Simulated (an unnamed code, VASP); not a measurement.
# Ge (amorphous Ge): VASP beside the unnamed code, part 2 of 2

One calculation is typed for both programs; each brings its own data sets. How far apart do they land? Of the first pair: The structure shown is the start of the unnamed-code relaxation below; VASP solves that cell, so the two are compared at the walk's first step.

VASP 6.6.1 and the unnamed code.

So far. Step 3 (VASP: single point, PBE, start cell, pair 1): The run ends at a pressure of -3.19 GPa, with forces up to 0.29 eV/Å.

## (6) VASP: single point, PBE, relaxed atoms in a fixed cell, pair 2

Level of this step: PBE; plane waves and PAW (Ge_d) (VASP).

The same cell, functional, mesh and smearing now go to VASP, with its own data sets.

Contents of INCAR:

```
SYSTEM = Ge
PREC = Accurate
ENCUT = 500
EDIFF = 1E-06
NELM = 120
ISMEAR = 0
SIGMA = 0.025
LREAL = Auto
ALGO = Normal
GGA = PE
NBANDS = 496
LORBIT = 11
LWAVE = .FALSE.
LCHARG = .FALSE.
ISIF = 2
LASPH = .TRUE.
GGA_COMPAT = .FALSE.
EFERMI = MIDGAP
NCORE = 2
```

Contents of POSCAR:

```
Ge
1.0
   10.4542600000     -0.0553000000     -0.2677300000
   -0.0553000000     12.5124000000      0.0225300000
   -0.2677300000      0.0225300000     11.7404000000
Ge
61
Direct
    0.4467600000      0.2862600000      0.1521400000
    0.5926500000      0.7222600000      0.8372800000
    0.4141200000      0.9082100000      0.4181200000
    0.9779200000      0.2411700000      0.8328600000
    0.6918700000      0.2401000000      0.2292500000
    0.9542800000      0.5948100000      0.7090100000
    0.5106000000      0.5920300000      0.1481000000
    0.2988900000      0.5868000000      0.2453800000
    0.6423300000      0.9052700000      0.7512100000
    0.0652700000      0.7993800000      0.4223300000
    0.7443400000      0.3371100000      0.5669400000
    0.7814500000      0.3815700000      0.3624600000
    0.7181300000      0.5136700000      0.6835600000
    0.8561100000      0.3755900000      0.9560300000
    0.0085300000      0.9093800000      0.0722000000
    0.0509400000      0.4543700000      0.5821600000
    0.8178500000      0.8895500000      0.6116700000
    0.9781400000      0.4981900000      0.3747200000
    0.3759000000      0.6255800000      0.5695900000
    0.3556100000      0.1563600000      0.8620100000
    0.4019900000      0.0914900000      0.0634200000
    0.1836800000      0.0523900000      0.1591500000
    0.8812000000      0.0673500000      0.5207600000
    0.2894800000      0.7292000000      0.4040100000
    0.0113500000      0.7759500000      0.6299100000
    0.6925400000      0.0483100000      0.9036000000
    0.6829100000      0.1081400000      0.3953400000
    0.7214500000      0.7793800000      0.4453300000
    0.6018300000      0.5026500000      0.3362600000
    0.6179100000      0.9282000000      0.3147000000
    0.5585700000      0.1828400000      0.5713100000
    0.8902100000      0.6880200000      0.3253600000
    0.0836400000      0.6064200000      0.9004900000
    0.4096700000      0.8629800000      0.9428100000
    0.9400200000      0.5433400000      0.0503700000
    0.6027400000      0.6116600000      0.5145800000
    0.2892700000      0.0727600000      0.3588800000
    0.5988000000      0.9615700000      0.0929900000
    0.3571200000      0.2943100000      0.5167400000
    0.8603200000      0.7301200000      0.1115900000
    0.1856800000      0.8449100000      0.7634900000
    0.3623600000      0.6957800000      0.7685800000
    0.2857700000      0.4510800000      0.6435000000
    0.4747100000      0.9857800000      0.6146900000
    0.6384000000      0.3995500000      0.8582600000
    0.1936700000      0.2998900000      0.9079000000
    0.0458300000      0.0017400000      0.3840800000
    0.4738700000      0.4459700000      0.0013900000
    0.6151400000      0.7535900000      0.0541200000
    0.2799000000      0.4940800000      0.8618800000
    0.5771700000      0.2062900000      0.7980700000
    0.3953300000      0.4052500000      0.3346600000
    0.1716100000      0.1485100000      0.5455900000
    0.8730400000      0.2186300000      0.0934600000
    0.2747600000      0.0269500000      0.7082300000
    0.1021600000      0.4739300000      0.1966700000
    0.0265300000      0.1934000000      0.2779500000
    0.1623300000      0.2827200000      0.1242200000
    0.1699700000      0.7945600000      0.9669800000
    0.9229500000      0.0727300000      0.9520500000
    0.9620300000      0.2559900000      0.6183200000
```

Contents of KPOINTS:

```
Automatic mesh
0
Gamma
1 1 1
0 0 0
```

PAW data sets: Ge_d (PBE family, release 64).

The run is started by

```sh
> mpirun -np 8 vasp_gam
```

Log:

```text
[... set-up lines as in an earlier step ...]
 entering main loop
       N       E                     dE             d eps       ncg     rms          rms(c)
DAV:   1     0.176207148727E+05    0.17621E+05   -0.34362E+05  1024   0.522E+03
DAV:   2     0.415795241385E+04   -0.13463E+05   -0.12981E+05   992   0.121E+03
DAV:   3     0.591235323820E+03   -0.35667E+04   -0.34425E+04   992   0.324E+02
DAV:   4    -0.179043503162E+03   -0.77028E+03   -0.71036E+03  1120   0.138E+02
[...]
DAV:  17    -0.263084020925E+03   -0.50310E-05   -0.45075E-05  1016   0.431E-02    0.269E-03
DAV:  18    -0.263084022163E+03   -0.12388E-05   -0.12658E-05   920   0.230E-02    0.143E-03
DAV:  19    -0.263084022843E+03   -0.67934E-06   -0.74512E-06   880   0.126E-02
   1 F= -.26308402E+03 E0= -.26308402E+03  d E =-.333991E-34
```

Parts of OUTCAR (step 6):

```text
  Total      -17.2618753    -22.7351648    -21.4620207     -0.4060484      2.8306601     -0.1050328
  in kB      -18.0196738    -23.7332414    -22.4042061     -0.4238740      2.9549264     -0.1096437
  external PRESSURE =     -21.3857071 kB  Pullay stress =       0.0000000 kB

 POSITION                                       TOTAL-FORCE (eV/Angst)
 -----------------------------------------------------------------------------------
      4.61398      3.56052      1.67302         0.023903      0.041561     -0.024559
      5.93161      9.02330      9.68760         0.006746     -0.000144     -0.006836
      4.16715     11.35041      4.81849        -0.000204      0.009016     -0.019420
      9.98711      2.98230      9.52172        -0.008106     -0.005273      0.003557
      7.15833      2.97113      2.51166         0.005865     -0.005430      0.027383
      9.75357      7.40570      8.08197         0.011296     -0.003517      0.007113
      5.26556      7.38282      1.61539         0.005558      0.000519      0.004186
      3.02653      7.33128      2.81406        -0.002459      0.001659     -0.015084
      6.46390     11.30850      8.66793         0.017814      0.002025     -0.008183
      0.52507     10.00807      4.95886        -0.004607     -0.017040      0.005184
      7.61109      4.18967      6.46442        -0.007474     -0.018634      0.010568
      8.05134      4.73931      4.05480        -0.008220      0.004885      0.001549
      7.29610      6.40293      7.84458         0.005678      0.010512      0.006158
      8.67327      4.67373     11.00343         0.000323      0.013593     -0.005229
[...]
-----------------------------------------------------------------------------------
    total drift:                               -0.001153     -0.001959     -0.005454

  FREE ENERGIE OF THE ION-ELECTRON SYSTEM (eV)
  ---------------------------------------------------
  free  energy   TOTEN  =      -263.0840228427 eV

  energy  without entropy=     -263.0840228427  energy(sigma->0) =     -263.08402284

[... 1 part as in an earlier step ...]

[... 2 further parts left out ...]
[key lines of the parts left out:]
E-fermi :   3.7353
```

The run ends at a pressure of -2.14 GPa, with forces up to 0.054 eV/Å.

## (7) Comparison

What differs besides the data sets and the points named for the pairs above, as far as they apply: the cutoff is 420 eV in the unnamed code and 500 eV in VASP (PREC = Accurate, projectors in real space). Total energies have different zeros and are not compared.

Both answers:

```tsv
quantity	unnamed code	VASP	difference
pressure (GPa)	-2.04	-2.14	+0.10
gap on the k mesh (eV)	0.436	0.435	+0.001
```

The largest component of a force difference here is 4 meV/Å. A gap on the mesh is an upper bound, since the band edges may lie between its points.

## (8) What came out

```json
{
 "r.m.s. force difference (single point, PBE, start cell, pair 1)": "1.9 meV/Å",
 "difference in gap on the k mesh (single point, PBE, relaxed atoms in a fixed cell, pair 2)": "6.9e-4 eV"
}
```

**Reading.** The r.m.s. force difference is 1.9 meV/Å (single point, PBE, start cell, pair 1), within the 12 meV/Å picked in this series as the mark of a large difference. Such differences can come from data sets, numerical settings and the points named under the comparisons, not from the functional's error against experiment.

[Lines on the potential files, build, host, timing and source positions are cut from VASP's logs without a mark.]

[Logs are printed without paths, hosts, clocks, repeated set-up lines and the standing remarks that a program may print on its own settings, such as how far it seeks lower states.]

[Hosts, paths, dates, database ids (printed as entryN), source tags and the programs' standing remarks are cut or masked in the printed files.]

[VASP runs that did not converge can be left out without a line of their own.]
